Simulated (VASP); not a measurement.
These are PBE GGA, VASP's PBE PAW potentials (set 64) (plane waves; VASP) values and carry that method's errors.

The input files of a VASP run:

### KPOINTS
```
Automatic mesh
0
Gamma
1 1 1
0 0 0
```

### INCAR
```
ALGO=Fast
EDIFF=1E-5
EDIFFG=-0.03
ENCUT=400
GGA=PE
IBRION=2
ISIF=2
ISMEAR=0
ISYM=0
LASPH=.TRUE.
LCHARG=.FALSE.
LMAXMIX=4
LREAL=Auto
LWAVE=.FALSE.
NELECT=578.0
NELM=100
NELMIN=4
NSW=60
PREC=Normal
SIGMA=0.05
SYSTEM=Zn32OS31
```

### POSCAR
```
Zn32OS31
1.0
 10.8925962364   0.0000000000   0.0000000000
  0.0000000000  10.8925962364   0.0000000000
  0.0000000000   0.0000000000  10.8925962364
Zn S O
32 31 1
Cart
  5.4462981182   0.0000000000   0.0000000000
  8.1694471773   2.7231490591   0.0000000000
  8.1694471773   0.0000000000   2.7231490591
  0.0000000000   0.0000000000   0.0000000000
  2.7231490591   2.7231490591   0.0000000000
  5.4462981182   5.4462981182   0.0000000000
  8.1694471773   8.1694471773   0.0000000000
  2.7231490591   0.0000000000   2.7231490591
  5.3968130535   2.7628634650   2.7084767320
  8.1641533755   5.4874176690   2.7374728232
  5.4462981182   0.0000000000   5.4462981182
  8.1721485412   2.6974752098   5.3988281838
  8.1694471773   0.0000000000   8.1694471773
  0.0000000000   5.4462981182   0.0000000000
  2.7231490591   8.1694471773   0.0000000000
  0.0000000000   2.7231490591   2.7231490591
  2.7231490591   5.4462981182   2.7231490591
  5.4462981182   8.1694471773   2.7231490591
  0.0000000000   0.0000000000   5.4462981182
  2.7231490591   2.7231490591   5.4462981182
  5.4045359042   5.4551102286   5.4691507851
  8.1694471773   8.1694471773   5.4462981182
  2.7231490591   0.0000000000   8.1694471773
  5.4462981182   2.7231490591   8.1694471773
  8.1694471773   5.4462981182   8.1694471773
  0.0000000000   8.1694471773   2.7231490591
  0.0000000000   5.4462981182   5.4462981182
  2.7231490591   8.1694471773   5.4462981182
  0.0000000000   2.7231490591   8.1694471773
  2.7231490591   5.4462981182   8.1694471773
  5.4462981182   8.1694471773   8.1694471773
  0.0000000000   8.1694471773   8.1694471773
  6.8078726477   1.3615745295   1.3615745295
  9.5310217068   4.0847235887   1.3615745295
  9.5310217068   1.3615745295   4.0847235887
  1.3615745295   1.3615745295   1.3615745295
  4.0847235887   4.0847235887   1.3615745295
  6.8078726477   6.8078726477   1.3615745295
  9.5310217068   9.5310217068   1.3615745295
  4.0847235887   1.3615745295   4.0847235887
  9.5310217068   6.8078726477   4.0847235887
  6.8078726477   1.3615745295   6.8078726477
  9.5310217068   4.0847235887   6.8078726477
  9.5310217068   1.3615745295   9.5310217068
  1.3615745295   6.8078726477   1.3615745295
  4.0847235887   9.5310217068   1.3615745295
  1.3615745295   4.0847235887   4.0847235887
  4.0847235887   6.8078726477   4.0847235887
  6.8078726477   9.5310217068   4.0847235887
  1.3615745295   1.3615745295   6.8078726477
  4.0847235887   4.0847235887   6.8078726477
  6.8078726477   6.8078726477   6.8078726477
  9.5310217068   9.5310217068   6.8078726477
  4.0847235887   1.3615745295   9.5310217068
  6.8078726477   4.0847235887   9.5310217068
  9.5310217068   6.8078726477   9.5310217068
  1.3615745295   9.5310217068   4.0847235887
  1.3615745295   6.8078726477   6.8078726477
  4.0847235887   9.5310217068   6.8078726477
  1.3615745295   4.0847235887   9.5310217068
  4.0847235887   6.8078726477   9.5310217068
  6.8078726477   9.5310217068   9.5310217068
  1.3615745295   9.5310217068   9.5310217068
  6.8508657251   4.0747024001   4.0815429505
```

POTCAR, in this order: Zn S O (PBE.64 set). Program: vasp_gam.

Output

File OSZICAR:
```
...
RMM:   5    -0.211358257613E+03    0.34424E-03   -0.52779E-03   697   0.148E-01    0.115E-01
RMM:   6    -0.211358340028E+03   -0.82416E-04   -0.17346E-03   704   0.799E-02    0.464E-02
RMM:   7    -0.211358372753E+03   -0.32725E-04   -0.54436E-04   739   0.424E-02    0.252E-02
RMM:   8    -0.211358382294E+03   -0.95412E-05   -0.13581E-04   659   0.219E-02    0.103E-02
RMM:   9    -0.211358383134E+03   -0.84001E-06   -0.32763E-05   466   0.114E-02
   2 F= -.21135838E+03 E0= -.21135838E+03  d E =-.456265E+00
       N       E                     dE             d eps       ncg     rms          rms(c)
DAV:   1    -0.210012182156E+03    0.13462E+01   -0.11657E+03   736   0.517E+01    0.449E+00
RMM:   2    -0.211864401681E+03   -0.18522E+01   -0.19929E+01   692   0.815E+00    0.268E+00
RMM:   3    -0.211956366881E+03   -0.91965E-01   -0.14605E+00   706   0.251E+00    0.142E+00
RMM:   4    -0.211961730019E+03   -0.53631E-02   -0.20465E-01   705   0.926E-01    0.962E-01
RMM:   5    -0.211958149331E+03    0.35807E-02   -0.53001E-02   695   0.511E-01    0.403E-01
RMM:   6    -0.211959033679E+03   -0.88435E-03   -0.16476E-02   695   0.225E-01    0.125E-01
RMM:   7    -0.211959283209E+03   -0.24953E-03   -0.37490E-03   714   0.117E-01    0.866E-02
RMM:   8    -0.211959352510E+03   -0.69301E-04   -0.15838E-03   700   0.719E-02    0.323E-02
RMM:   9    -0.211959380749E+03   -0.28238E-04   -0.48341E-04   757   0.407E-02    0.188E-02
RMM:  10    -0.211959386954E+03   -0.62054E-05   -0.83802E-05   569   0.156E-02
   3 F= -.21195939E+03 E0= -.21195939E+03  d E =-.105727E+01
       N       E                     dE             d eps       ncg     rms          rms(c)
DAV:   1    -0.211997971420E+03   -0.38591E-01   -0.34795E+01   728   0.933E+00    0.214E+00
RMM:   2    -0.212067619735E+03   -0.69648E-01   -0.79675E-01   692   0.160E+00    0.629E-01
RMM:   3    -0.212077130588E+03   -0.95109E-02   -0.12669E-01   696   0.662E-01    0.552E-01
RMM:   4    -0.212077935429E+03   -0.80484E-03   -0.25109E-02   720   0.329E-01    0.480E-01
RMM:   5    -0.212077013005E+03    0.92242E-03   -0.70304E-03   693   0.183E-01    0.122E-01
RMM:   6    -0.212077277384E+03   -0.26438E-03   -0.22928E-03   697   0.876E-02    0.101E-01
RMM:   7    -0.212077160302E+03    0.11708E-03   -0.44988E-04   695   0.457E-02    0.504E-02
RMM:   8    -0.212077158573E+03    0.17285E-05   -0.56715E-04   701   0.355E-02    0.256E-02
RMM:   9    -0.212077149670E+03    0.89026E-05   -0.11087E-04   626   0.244E-02    0.150E-02
RMM:  10    -0.212077151921E+03   -0.22508E-05   -0.26062E-05   447   0.105E-02
   4 F= -.21207715E+03 E0= -.21207715E+03  d E =-.117765E+00
       N       E                     dE             d eps       ncg     rms          rms(c)
DAV:   1    -0.212053318241E+03    0.23831E-01   -0.23679E+01   712   0.772E+00    0.176E+00
RMM:   2    -0.212101361874E+03   -0.48044E-01   -0.54828E-01   692   0.133E+00    0.552E-01
RMM:   3    -0.212107857807E+03   -0.64959E-02   -0.86815E-02   695   0.550E-01    0.454E-01
RMM:   4    -0.212108325655E+03   -0.46785E-03   -0.16758E-02   719   0.274E-01    0.383E-01
RMM:   5    -0.212107775427E+03    0.55023E-03   -0.46278E-03   694   0.152E-01    0.106E-01
RMM:   6    -0.212107946681E+03   -0.17125E-03   -0.14757E-03   698   0.715E-02    0.797E-02
RMM:   7    -0.212107866829E+03    0.79852E-04   -0.36740E-04   693   0.395E-02    0.352E-02
RMM:   8    -0.212107881660E+03   -0.14831E-04   -0.28346E-04   689   0.268E-02    0.190E-02
RMM:   9    -0.212107876921E+03    0.47386E-05   -0.59702E-05   556   0.176E-02
   5 F= -.21210788E+03 E0= -.21210788E+03  d E =-.148490E+00
       N       E                     dE             d eps       ncg     rms          rms(c)
DAV:   1    -0.212114182260E+03   -0.63006E-02   -0.17376E+01   728   0.745E+00    0.140E+00
RMM:   2    -0.212137593939E+03   -0.23412E-01   -0.27340E-01   692   0.100E+00    0.410E-01
RMM:   3    -0.212141183499E+03   -0.35896E-02   -0.45688E-02   695   0.414E-01    0.305E-01
RMM:   4    -0.212141553942E+03   -0.37044E-03   -0.93209E-03   726   0.210E-01    0.280E-01
RMM:   5    -0.212141249976E+03    0.30397E-03   -0.24064E-03   692   0.113E-01    0.791E-02
RMM:   6    -0.212141339375E+03   -0.89399E-04   -0.73413E-04   696   0.533E-02    0.656E-02
RMM:   7    -0.212141281622E+03    0.57752E-04   -0.22612E-04   694   0.295E-02    0.282E-02
RMM:   8    -0.212141288622E+03   -0.69994E-05   -0.10537E-04   666   0.185E-02    0.111E-02
RMM:   9    -0.212141289804E+03   -0.11821E-05   -0.22145E-05   421   0.114E-02
   6 F= -.21214129E+03 E0= -.21214129E+03  d E =-.334129E-01
       N       E                     dE             d eps       ncg     rms          rms(c)
DAV:   1    -0.212140710070E+03    0.57855E-03   -0.17185E+00   736   0.234E+00    0.430E-01
RMM:   2    -0.212143051994E+03   -0.23419E-02   -0.27321E-02   692   0.316E-01    0.132E-01
RMM:   3    -0.212143413346E+03   -0.36135E-03   -0.45757E-03   695   0.131E-01    0.978E-02
RMM:   4    -0.212143448628E+03   -0.35282E-04   -0.91454E-04   724   0.652E-02    0.875E-02
RMM:   5    -0.212143421781E+03    0.26847E-04   -0.25456E-04   691   0.367E-02    0.247E-02
RMM:   6    -0.212143430491E+03   -0.87103E-05   -0.70238E-05   600   0.169E-02
   7 F= -.21214343E+03 E0= -.21214343E+03  d E =-.355536E-01
       N       E                     dE             d eps       ncg     rms          rms(c)
DAV:   1    -0.212144209193E+03   -0.78741E-03   -0.25181E+00   712   0.289E+00    0.475E-01
RMM:   2    -0.212147910074E+03   -0.37009E-02   -0.42206E-02   692   0.393E-01    0.153E-01
RMM:   3    -0.212148436556E+03   -0.52648E-03   -0.68889E-03   696   0.162E-01    0.115E-01
RMM:   4    -0.212148472528E+03   -0.35972E-04   -0.12618E-03   714   0.829E-02    0.922E-02
RMM:   5    -0.212148436953E+03    0.35575E-04   -0.32656E-04   694   0.426E-02    0.304E-02
RMM:   6    -0.212148448722E+03   -0.11769E-04   -0.96251E-05   650   0.188E-02    0.229E-02
RMM:   7    -0.212148442971E+03    0.57511E-05   -0.36835E-05   506   0.112E-02
   8 F= -.21214844E+03 E0= -.21214844E+03  d E =-.501248E-02
       N       E                     dE             d eps       ncg     rms          rms(c)
DAV:   1    -0.212148470514E+03   -0.21792E-04   -0.34555E-01   728   0.107E+00    0.179E-01
RMM:   2    -0.212148981181E+03   -0.51067E-03   -0.57965E-03   692   0.145E-01    0.566E-02
RMM:   3    -0.212149056055E+03   -0.74874E-04   -0.96082E-04   697   0.607E-02    0.425E-02
RMM:   4    -0.212149061258E+03   -0.52037E-05   -0.17459E-04   701   0.309E-02    0.338E-02
RMM:   5    -0.212149056550E+03    0.47084E-05   -0.45837E-05   550   0.160E-02
   9 F= -.21214906E+03 E0= -.21214906E+03  d E =-.562606E-02
       N       E                     dE             d eps       ncg     rms          rms(c)
DAV:   1    -0.212149001697E+03    0.59561E-04   -0.67720E-02   734   0.474E-01    0.820E-02
RMM:   2    -0.212149097685E+03   -0.95988E-04   -0.11544E-03   692   0.644E-02    0.286E-02
RMM:   3    -0.212149115299E+03   -0.17614E-04   -0.21300E-04   681   0.276E-02    0.203E-02
RMM:   4    -0.212149116218E+03   -0.91888E-06   -0.35864E-05   493   0.143E-02
  10 F= -.21214912E+03 E0= -.21214912E+03  d E =-.568573E-02
       N       E                     dE             d eps       ncg     rms          rms(c)
DAV:   1    -0.212149135267E+03   -0.19967E-04   -0.73143E-01   720   0.154E+00    0.281E-01
RMM:   2    -0.212150179348E+03   -0.10441E-02   -0.11910E-02   692   0.213E-01    0.750E-02
RMM:   3    -0.212150363735E+03   -0.18439E-03   -0.21318E-03   698   0.899E-02    0.736E-02
RMM:   4    -0.212150372612E+03   -0.88777E-05   -0.38492E-04   707   0.464E-02    0.564E-02
RMM:   5    -0.212150360965E+03    0.11647E-04   -0.11703E-04   659   0.250E-02    0.149E-02
RMM:   6    -0.212150365051E+03   -0.40861E-05   -0.32304E-05   473   0.110E-02
  11 F= -.21215037E+03 E0= -.21215037E+03  d E =-.124883E-02
```

File OUTCAR:
```
------------------------ aborting loop because EDIFF is reached ----------------------------------------
  FORCE on cell =-STRESS in cart. coord.  units (eV):
  Direction    XX          YY          ZZ          XY          YZ          ZX
  --------------------------------------------------------------------------------------
  Total       17.0249635     17.0259189     17.0588739      0.0305089     -0.0272427     -0.0015774
  in kB       21.1058358     21.1070202     21.1478745      0.0378218     -0.0337727     -0.0019555
  external PRESSURE =      21.1202435 kB  Pullay stress =       0.0000000 kB
  volume of cell :     1292.39
      direct lattice vectors                 reciprocal lattice vectors
    10.892596236  0.000000000  0.000000000     0.091805478  0.000000000  0.000000000
     0.000000000 10.892596236  0.000000000     0.000000000  0.091805478  0.000000000
     0.000000000  0.000000000 10.892596236     0.000000000  0.000000000  0.091805478
  FREE ENERGIE OF THE ION-ELECTRON SYSTEM (eV)
  ---------------------------------------------------
  free  energy   TOTEN  =      -212.1503650513 eV

  energy  without entropy=     -212.1503650513  energy(sigma->0) =     -212.15036505

 reached required accuracy - stopping structural energy minimisation
```
(Selected blocks of OUTCAR.)

File CONTCAR:
```
Zn32OS31
   1.00000000000000
    10.8925962363999993    0.0000000000000000    0.0000000000000000
     0.0000000000000000   10.8925962363999993    0.0000000000000000
     0.0000000000000000    0.0000000000000000   10.8925962363999993
  Zn              S               O
    32    31     1
Direct
     0.5014753420314936    0.0017397994793341    0.0017189954467793
     0.7499618938673223    0.2500847862228204    0.0014149066811471
     0.7500113902545469    0.0012963140052388    0.2498618806711336
     0.9998242470658799    0.0001940625773209    0.0001394058554309
     0.2517218334692381    0.2516933612549026    0.0016513300930324
     0.4998887383746417    0.5001161445793693    0.0010855236297021
     0.7483296396851666    0.7481679781467728    0.0017121686178566
     0.2517795965475091    0.0020319469153688    0.2515502854928426
     0.5156812104380282    0.2663168692301873    0.2658775029105647
     0.7339795800355959    0.4843561654448324    0.2661340799848435
     0.4999527502487071    0.0012170243702890    0.4999842395493269
     0.7337347515433474    0.2662246606638746    0.4833299281508815
     0.7483538068564043    0.0021640741207498    0.7481662273413235
     0.9982262038044684    0.4985707617658677    0.0017058765250825
     0.2502113084486121    0.7498108442845574    0.0001899573526933
     0.9987571488378465    0.2499387362721444    0.2498679453908786
     0.2510208280098258    0.5001269931555511    0.2499046421826027
     0.4998757623807527    0.7488946017742591    0.2499331254695346
     0.9982387492265273    0.0016958777361974    0.4984460101864559
     0.2509943688790948    0.2499698224901884    0.5001330564811998
     0.5154410399591736    0.4844766320227330    0.4844856001636833
     0.7499914331078229    0.7489712870554336    0.5001455638396243
     0.2503045841668431    0.0002119820283120    0.7496987328962966
     0.5000590353160924    0.2499247191806228    0.7487201552088152
     0.7500125246289174    0.4998645679942262    0.7486996721296414
     0.9980487580840672    0.7484331287913888    0.2516082338032405
     0.9988356239348769    0.5000688337393926    0.5000577519451831
     0.2516943064224692    0.7482570442886344    0.4983634139414397
     0.9978520331439108    0.2515585935482715    0.7480464705652726
     0.2516148655723621    0.4982589851470789    0.7483310234860633
     0.5016856353851429    0.7483736140099638    0.7482520044081851
     0.9997313609649900    0.7496843118108658    0.7497395353320481
     0.6241890565764364    0.1291066990687394    0.1290860398211878
     0.8709876947981595    0.3757979399891690    0.1291061879671540
     0.8710200800640225    0.1289657537863679    0.3755003018905993
     0.1253439652246253    0.1254863567008052    0.1252200029312529
     0.3788262962406072    0.3745714740382566    0.1288439653708280
     0.6255295798394083    0.6210419101324965    0.1289317960756119
     0.8745042564994363    0.8747074225178858    0.1252207751173133
     0.3789505451610874    0.1291445388764013    0.3744007747827784
     0.8710504638806071    0.6211574214092001    0.3745250482939060
     0.6256808151158103    0.1291491547322304    0.6206845240221274
     0.8708497057550227    0.3742738511843313    0.6206529282529133
     0.8745075819165677    0.1254913643764921    0.8748517862887126
     0.1246280423041211    0.6247642690784516    0.1254718724092069
     0.3753168697473884    0.8753230951773543    0.1254505237252645
     0.1250228497815859    0.3749920329755921    0.3749264122226545
     0.3789076920462767    0.6210249601798445    0.3757089673426556
     0.6250126204645595    0.8749872104625951    0.3748573981089922
     0.1246538290560735    0.1254253476343177    0.6246700252113150
     0.3789157132762587    0.3757111758396959    0.6210327015998863
     0.6242234768330517    0.6210134615219098    0.6209892748863728
     0.8744973518496469    0.8753426416549382    0.6247312261236460
     0.3753722731346721    0.1254883228269448    0.8751923472781469
     0.6249660053595550    0.3749842635336037    0.8749833857363645
     0.8744672982835509    0.6245987579081160    0.8751306951941501
     0.1251153282407127    0.8751152697616493    0.3749473791652971
     0.1253401680015504    0.6246084253631531    0.6246442033834043
     0.3753768637273056    0.8747204148249369    0.6245533820771227
     0.1247294446121541    0.3749227243994780    0.8748737758741079
     0.3753326466462464    0.6246913213713979    0.8745663810053600
     0.6250670327130018    0.8751835908969117    0.8748711305983162
     0.1249923831736434    0.8749879494291571    0.8748374663392956
     0.6246637189851754    0.3754793542408199    0.3749980751712390
```

At this cut-off the stress carries a Pulay error, which pulls relaxed volumes low. The cell is charged, with a uniform compensating background. The supercell is sampled at Γ alone, which is coarse: total energies, pressure and levels can be off, energies of defects by several tenths of an eV.

The cell is a supercell with a defect, built from ZnS (zinc blende): O_S, charge -2. Oxygen is isovalent with sulfur, so the two added electrons sit in the lowest conduction-band state, not in a deep level of the defect; energy and pressure are those of this filling in a small cell. The run is not spin-polarised, so no state with unpaired spins was tried.
